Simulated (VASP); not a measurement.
VASP runs on Tb (hcp) share one base input (PBE GGA, plane waves, VASP's PBE PAW potentials (set 64)) and change the settings named in each case.

### POSCAR
```
Tb
1.0
  1.7552940000  -3.0989370000   0.0000000000
  1.7552940000   3.0989370000   0.0000000000
  0.0000000000   0.0000000000   5.6775380000
Tb
2
Cartesian
  1.7552940000   1.0329810660   1.4193845000
  1.8173190688  -1.0329810660   4.2581535000
```

INCAR:
```
ALGO=Normal
EDIFF=1E-6
ENCUT=400
GGA=PE
ISIF=2
ISMEAR=1
LASPH=.TRUE.
LCHARG=.FALSE.
LMAXMIX=6
LREAL=.FALSE.
LWAVE=.FALSE.
NELM=100
PREC=Accurate
SIGMA=0.1
SYSTEM=Tb
```

### KPOINTS
```
Automatic
0
Gamma
 11 11 6
0 0 0
```

POTCAR, in this order: Tb_3 (PBE.64 set). Program: vasp_std.

```
change                      E(σ→0) (eV/atom)  largest force (eV/Å)  −TS (eV)
--------------------------  ----------------  --------------------  --------
base run                             -4.5460                 0.055    0.0005
ISMEAR = 0, SIGMA = 0.05             -4.5460                 0.051   -0.0042
SIGMA = 0.05                         -4.5460                 0.043    0.0000
ISMEAR = -1, SIGMA = 0.02            -4.5460                 0.050   -0.0044
ISMEAR = 0, SIGMA = 0.01             -4.5461                 0.035   -0.0001
ISMEAR = 2, SIGMA = 0.05             -4.5460                 0.039    0.0001
SIGMA = 0.3                          -4.5447                 0.064   -0.0130
ISMEAR = -5, SIGMA removed           -4.5445                 0.053    0.0000
ISMEAR = -4, SIGMA removed                 …                 0.057    0.0000
```

### Question
Fill in the missing entry.

### Answer

- ISMEAR = -4, SIGMA removed, E(σ→0) (eV/atom): -4.5224
ISMEAR = -4 is the tetrahedron method without Blöchl's corrections, which ISMEAR = -5 includes. Its higher energy is an error of the finite k-mesh, not a property of Tb. The forces also scatter with the smearing on this mesh.

The 4f electrons are frozen in the core of the lanthanide potential, so the 4f levels and their magnetism are missing. The runs are not spin-polarised, while real Tb is magnetic at low temperature.

Left out are runs that ran out of time, are held back, or changed the cell or the kind of run, fixed moments of cells without a moment, rows past the twelfth, gaps on odd meshes, pressures of charged cells and columns that move by less than the noise.

The crystal is Tb in the hcp structure, not relaxed at this level, with one atom moved off its ideal site, hence the forces.
